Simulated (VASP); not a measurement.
Computed with PBE GGA, VASP's PBE PAW potentials (set 64) (plane waves; VASP 6.6.1).

VASP input:

File KPOINTS:
```
Automatic mesh
0
Gamma
12 12 12
0.5 0.5 0.5
```

INCAR:
```
# general
SYSTEM   =  Rh
PREC     =  Accurate
ENCUT    =  300   # plane-wave cut-off (eV)
LREAL    =  F
LASPH    =  T

# electronic loop
EDIFF    =  1E-6   # SCF stop (eV)
NELM     =  100   # most electronic steps
ALGO     =  Normal   # blocked Davidson
LMAXMIX  =  4   # l cut-off of mixed one-centre charges

# smearing
ISMEAR   =  0   # Gaussian
SIGMA    =  0.1   # width (eV)

# functional
GGA      =  PE   # PBE

# ions
ISIF     =  2   # forces and stress, cell fixed

# output
LWAVE    =  F
LCHARG   =  F
LORBIT   =  11
NEDOS    =  601   # DOS grid
```

File POSCAR:
```
Rh
2.665930
  0.0000000000   0.7071067132   0.7071067132
  0.7071067132   0.0000000000   0.7071067132
  0.7071067132   0.7071067132   0.0000000000
Rh
1
Cartesian
  0.0000000000   0.0000000000   0.0000000000
```

POTCAR, in this order: Rh_pv (PBE.64 set). Program: vasp_std.

Output

### OSZICAR
```
       N       E                     dE             d eps       ncg     rms          rms(c)
DAV:   1     0.725531919926E+02    0.72553E+02   -0.70472E+03  4195   0.988E+02
DAV:   2    -0.687257974496E+01   -0.79426E+02   -0.75942E+02  4172   0.297E+02
DAV:   3    -0.772128637889E+01   -0.84871E+00   -0.84644E+00  4631   0.352E+01
DAV:   4    -0.772555961067E+01   -0.42732E-02   -0.42728E-02  4334   0.247E+00
DAV:   5    -0.772562005393E+01   -0.60443E-04   -0.60444E-04  4573   0.262E-01    0.107E+01
DAV:   6    -0.726504519741E+01    0.46057E+00   -0.10268E+00  4181   0.151E+01    0.395E+00
DAV:   7    -0.724471517119E+01    0.20330E-01   -0.24156E-02  4523   0.202E+00    0.180E+00
DAV:   8    -0.724089970102E+01    0.38155E-02   -0.34668E-03  4160   0.948E-01    0.202E-01
DAV:   9    -0.724078610602E+01    0.11359E-03   -0.66049E-05  4658   0.125E-01    0.148E-02
DAV:  10    -0.724078845800E+01   -0.23520E-05   -0.17597E-06  3621   0.168E-02    0.183E-03
DAV:  11    -0.724078842246E+01    0.35544E-07   -0.16817E-07  2230   0.594E-03
   1 F= -.72407884E+01 E0= -.72376469E+01  d E =-.628300E-02
```

OUTCAR:
```
------------------------ aborting loop because EDIFF is reached ----------------------------------------
  FORCE on cell =-STRESS in cart. coord.  units (eV):
  Direction    XX          YY          ZZ          XY          YZ          ZX
  --------------------------------------------------------------------------------------
  Total        1.1071571      1.1071571      1.1071571      0.0000000      0.0000000     -0.0000000
  in kB      132.4002263    132.4002263    132.4002263      0.0000000      0.0000000     -0.0000000
  external PRESSURE =     132.4002263 kB  Pullay stress =       0.0000000 kB
  volume of cell :       13.40
      direct lattice vectors                 reciprocal lattice vectors
     0.000000000  1.885097000  1.885097000    -0.265238341  0.265238341  0.265238341
     1.885097000  0.000000000  1.885097000     0.265238341 -0.265238341  0.265238341
     1.885097000  1.885097000  0.000000000     0.265238341  0.265238341 -0.265238341
 POSITION                                       TOTAL-FORCE (eV/Angst)
 -----------------------------------------------------------------------------------
      0.00000      0.00000      0.00000        -0.000000      0.000000     -0.000000
 -----------------------------------------------------------------------------------
    total drift:                                0.000000      0.000000      0.000000
  FREE ENERGIE OF THE ION-ELECTRON SYSTEM (eV)
  ---------------------------------------------------
  free  energy   TOTEN  =        -7.2407884225 eV

  energy  without entropy=       -7.2345054189  energy(sigma->0) =       -7.23764692

 total charge

# of ion       s       p       d       tot
------------------------------------------
    1        0.425   6.318   7.082  13.825
```
(Selected blocks of OUTCAR.)

At this cut-off the stress carries a Pulay error, which pulls relaxed volumes low.

The structure comes from a computed database's Rh entry; how it stands against other phases isn't given here. The cell was not relaxed at this level. The run is one of a series of settings (NEDOS = 601 against the base run), some of them coarse on purpose.
